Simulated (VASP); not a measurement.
These are PBEsol GGA, VASP's PBE PAW potentials (set 64) (plane waves; VASP) values and carry that method's errors.

Input for VASP

POSCAR:
```
SrTiO3
1.0
  3.9347327685   0.0000000000   0.0000000000
  0.0000000000   3.9347327685   0.0000000000
  0.0000000000   0.0000000000   3.8717501966
Sr Ti O
1 1 3
Direct
  0.0000000000   0.0000000000   0.0001673802
  0.5000000000   0.5000000000   0.4999213203
  0.5000000000   0.0000000000   0.5043749641
  0.0000000000   0.5000000000   0.5043749641
  0.5000000000   0.5000000000   0.0039653714
```

**KPOINTS**
```
Automatic mesh
0
Gamma
6 6 6
0 0 0
```

### INCAR
```
LASPH = .TRUE.
LMAXMIX = 4   # l cut-off of mixed one-centre charges
IBRION = 2   # conjugate gradients
PREC = Accurate
SIGMA = 0.05   # width (eV)
EDIFF = 1E-6   # SCF stop (eV)
LATTICE_CONSTRAINTS = .FALSE. .FALSE. .TRUE.
NSW = 30
LCHARG = .FALSE.
ISIF = 3
ISMEAR = 0
LREAL = .FALSE.
NELM = 100
LWAVE = .FALSE.
GGA = PS   # PBEsol
SYSTEM = SrTiO3
ENCUT = 620   # plane-wave cut-off (eV)
ALGO = Normal
EDIFFG = -0.01   # ionic stop
```

POTCAR, in this order: Sr_sv Ti_sv O (PBE.64 set). Program: vasp_std.

Output of the run:

File OUTCAR:
```
 ion  position               nearest neighbor table
   1  0.000  0.000  0.000-   3 2.75   4 2.75   4 2.75   3 2.75   4 2.77   3 2.77   3 2.77   4 2.77
                             5 2.78   5 2.78   5 2.78   5 2.78   2 3.39   2 3.39   2 3.39   2 3.39
   2  0.500  0.500  0.500-   5 1.92   5 1.95   4 1.97   3 1.97   3 1.97   4 1.97   1 3.39   1 3.39
                             1 3.39   1 3.39   1 3.39   1 3.39   1 3.39   1 3.39
   3  0.500  0.000  0.504-   2 1.97   2 1.97   1 2.75   1 2.75   1 2.77   1 2.77
   4  0.000  0.500  0.504-   2 1.97   2 1.97   1 2.75   1 2.75   1 2.77   1 2.77
   5  0.500  0.500  0.004-   2 1.92   2 1.95   1 2.78   1 2.78   1 2.78   1 2.78
  LATTYP: Found a simple tetragonal cell.
 ALAT       =     3.9347327685
 C/A-ratio  =     0.9839931768
 Subroutine PRICEL returns:
 Original cell was already a primitive cell.
 Subroutine GETGRP returns: Found  8 space group operations
The static configuration has the point symmetry C_4v.
The dynamic configuration has the point symmetry C_4v.
 Subroutine INISYM returns: Found  8 space group operations
 Subroutine IBZKPT returns following result:
 Found     40 irreducible k-points:

 Following reciprocal coordinates:
            Coordinates               Weight
  0.000000  0.000000  0.000000      1.000000
  0.166667  0.000000  0.000000      4.000000
  0.333333  0.000000  0.000000      4.000000
...
```

File OSZICAR:
```
       N       E                     dE             d eps       ncg     rms          rms(c)
DAV:   1     0.485257405093E+03    0.48526E+03   -0.24224E+04  1920   0.210E+03
DAV:   2     0.537009219572E+01   -0.47989E+03   -0.47261E+03  2256   0.534E+02
DAV:   3    -0.492168230960E+02   -0.54587E+02   -0.53592E+02  2784   0.161E+02
DAV:   4    -0.515960303330E+02   -0.23792E+01   -0.23781E+01  2776   0.317E+01
DAV:   5    -0.516727267708E+02   -0.76696E-01   -0.76693E-01  2752   0.450E+00    0.273E+01
DAV:   6    -0.421348267639E+02    0.95379E+01   -0.62467E+01  2896   0.737E+01    0.167E+01
DAV:   7    -0.420995969813E+02    0.35230E-01   -0.83811E+00  2360   0.225E+01    0.108E+01
DAV:   8    -0.421660879331E+02   -0.66491E-01   -0.24099E+00  2480   0.168E+01    0.380E+00
DAV:   9    -0.420137625321E+02    0.15233E+00   -0.70808E-01  2288   0.858E+00    0.918E-01
DAV:  10    -0.420177815099E+02   -0.40190E-02   -0.10852E-01  2648   0.236E+00    0.775E-01
DAV:  11    -0.420105534767E+02    0.72280E-02   -0.58340E-02  2936   0.209E+00    0.175E-01
DAV:  12    -0.420103251930E+02    0.22828E-03   -0.29584E-03  2320   0.649E-01    0.520E-02
DAV:  13    -0.420103668490E+02   -0.41656E-04   -0.24297E-04  2776   0.129E-01    0.469E-02
DAV:  14    -0.420103557959E+02    0.11053E-04   -0.44825E-05  2688   0.573E-02    0.914E-03
DAV:  15    -0.420103557230E+02    0.72951E-07   -0.69825E-06  2648   0.261E-02
   1 F= -.42010356E+02 E0= -.42010356E+02  d E =-.420104E+02
```

### OUTCAR
```
------------------------ aborting loop because EDIFF is reached ----------------------------------------
  FORCE on cell =-STRESS in cart. coord.  units (eV):
  Direction    XX          YY          ZZ          XY          YZ          ZX
  --------------------------------------------------------------------------------------
  Total       -1.4493070     -1.4493070     -0.0019429      0.0000000      0.0000000      0.0000000
  in kB      -38.7376400    -38.7376400     -0.0519306      0.0000000      0.0000000      0.0000000
  external PRESSURE =     -25.8424035 kB  Pullay stress =       0.0000000 kB
  volume of cell :       59.94
      direct lattice vectors                 reciprocal lattice vectors
     3.934732768  0.000000000  0.000000000     0.254146866  0.000000000  0.000000000
     0.000000000  3.934732768  0.000000000     0.000000000  0.254146866  0.000000000
     0.000000000  0.000000000  3.871750197     0.000000000  0.000000000  0.258281126
 POSITION                                       TOTAL-FORCE (eV/Angst)
 -----------------------------------------------------------------------------------
      0.00000      0.00000      0.00065        -0.000000     -0.000000      0.004437
      1.96737      1.96737      1.93557        -0.000000      0.000000      0.001277
      1.96737      0.00000      1.95281        -0.000000     -0.000000     -0.002242
      0.00000      1.96737      1.95281         0.000000     -0.000000     -0.002242
      1.96737      1.96737      0.01535        -0.000000     -0.000000     -0.001230
 -----------------------------------------------------------------------------------
    total drift:                                0.000000     -0.000000      0.000877
  FREE ENERGIE OF THE ION-ELECTRON SYSTEM (eV)
  ---------------------------------------------------
  free  energy   TOTEN  =       -42.0103557230 eV

  energy  without entropy=      -42.0103557230  energy(sigma->0) =      -42.01035572

 reached required accuracy - stopping structural energy minimisation
```
(Selected blocks of OUTCAR.)

**OUTCAR**
```
 val. band max:        3.9794002353   @ k =   0.5000   0.5000   0.5000

 cond. band min:       5.7422850582   @ k =   0.0000   0.0000   0.0000


 Fermi energy:         4.3531735190

 k-point     1 :       0.0000    0.0000    0.0000
  band No.  band energies     occupation
      1     -52.2565      2.00000
      2     -28.6939      2.00000
      3     -28.6253      2.00000
      4     -28.6094      2.00000
      5     -28.6094      2.00000
      6     -13.3706      2.00000
      7     -12.3994      2.00000
      8     -12.3303      2.00000
      9     -10.7199      2.00000
     10     -10.7199      2.00000
     11     -10.6966      2.00000
     12       1.0880      2.00000
     13       1.0880      2.00000
     14       1.1763      2.00000
     15       2.7732      2.00000
     16       2.7732      2.00000
     17       2.8324      2.00000
     18       3.5981      2.00000
     19       3.5981      2.00000
     20       3.6146      2.00000
     21       5.7423      0.00000
     22       5.7775      0.00000
     23       5.7775      0.00000
     24       8.2026      0.00000

 k-point     2 :       0.1667    0.0000    0.0000
  band No.  band energies     occupation
      1     -52.2561      2.00000
      2     -28.7222      2.00000
      3     -28.6247      2.00000
      4     -28.6087      2.00000
      5     -28.5919      2.00000
      6     -13.3981      2.00000
      7     -12.3796      2.00000
      8     -12.3331      2.00000
      9     -10.7087      2.00000
     10     -10.6853      2.00000
     11     -10.5421      2.00000
     12       0.7571      2.00000
     13       1.0677      2.00000
     14       1.1606      2.00000
     15       2.4422      2.00000
     16       2.4883      2.00000
     17       2.5460      2.00000
     18       2.8424      2.00000
     19       3.4508      2.00000
     20       3.4665      2.00000
     21       5.8175      0.00000
     22       6.3155      0.00000
     23       6.3392      0.00000
     24       8.2918      0.00000
...
```

The compound is SrTiO3, a perovskite that is cubic when unstrained at room temperature. This cell is a bulk model of a film held at an in-plane strain of +1 % and +1 %, which makes it tetragonal (P4mm); only the c axis and the atoms were free to relax. The small polar offset of the atoms along z is left from a displaced start and may not be a true minimum, as the forces only had to fall below 0.01 eV/Å. Symmetry kept out polar shifts in the plane, which tensile strain favours, and the five-atom cell has no room for octahedral rotations, so this need not be the film's ground state.
